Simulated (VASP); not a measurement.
These are PBEsol GGA, VASP's PBE PAW potentials (set 64) (plane waves; VASP) values and carry that method's errors.

A VASP calculation is set up with these files.

### POSCAR
```
CoPt
1
    2.6900000000     0.0000000000     0.0000000000
    0.0000000000     2.6900000000     0.0000000000
    0.0000000000     0.0000000000     3.7000000000
Co Pt
1 1
Direct
  0.0000000000   0.0000000000   0.0000000000
  0.5000000000   0.5000000000   0.5000000000
```

**KPOINTS**
```
K-points
0
G
12 12 9
0 0 0
```

### INCAR
```
EDIFF = 1E-6   ! SCF stop (eV)
LORBIT = 10
ENCUT = 400
SIGMA = 0.1
ISIF = 3   ! ions, shape and volume
NELM = 100   ! most electronic steps
LREAL = .FALSE.
GGA = PS
LWAVE = .FALSE.
LASPH = .TRUE.   ! aspherical one-centre terms
ISMEAR = 1
NSW = 60
IBRION = 2
ISPIN = 2   ! spin-polarised
EDIFFG = -0.01
PREC = Accurate
LCHARG = .FALSE.
SYSTEM = CoPt
LMAXMIX = 6   ! l cut-off of mixed one-centre charges
MAGMOM = 2.0 0.0
ALGO = Normal
```

POTCAR, in this order: Co Pt (PBE.64 set). Program: vasp_std.

Energy and stress use the plane-wave basis of the starting cell. Unless said otherwise, spin-orbit coupling is left out, though it shifts the bands of the heavy elements here.

### Question
Estimate the energy per atom (σ→0), cell moment, volume per atom, band gap (on the k-mesh).

### Answer

```
Item                                                         Value
------------------------  ----------------------------------------
energy per atom (σ→0)                               -7.424 eV/atom
cell moment                                                2.22 μB
band gap (on the k-mesh)  none (metal, semimetal or under 0.01 eV)
volume per atom                                     12.91 Å^3/atom
```

File OSZICAR:
```
...
   4 F= -.14847577E+02 E0= -.14847538E+02  d E =-.256602E-01  mag=     2.2207
       N       E                     dE             d eps       ncg     rms          rms(c)
DAV:   1    -0.148476656324E+02   -0.88700E-04   -0.34567E-03  8272   0.515E-01    0.618E-02
DAV:   2    -0.148476787093E+02   -0.13077E-04   -0.26143E-04  9876   0.471E-01    0.110E-01
DAV:   3    -0.148476106622E+02    0.68047E-04   -0.19629E-04  9410   0.424E-01    0.286E-02
DAV:   4    -0.148476014461E+02    0.92162E-05   -0.24286E-05 10732   0.786E-02    0.975E-03
DAV:   5    -0.148476006720E+02    0.77407E-06   -0.15731E-06  4716   0.179E-02
   5 F= -.14847601E+02 E0= -.14847564E+02  d E =-.236873E-04  mag=     2.2220
```

The compound is CoPt in the L1_0 structure. This run relaxes it. Symmetry was kept, so distortions that lower it aren't found.
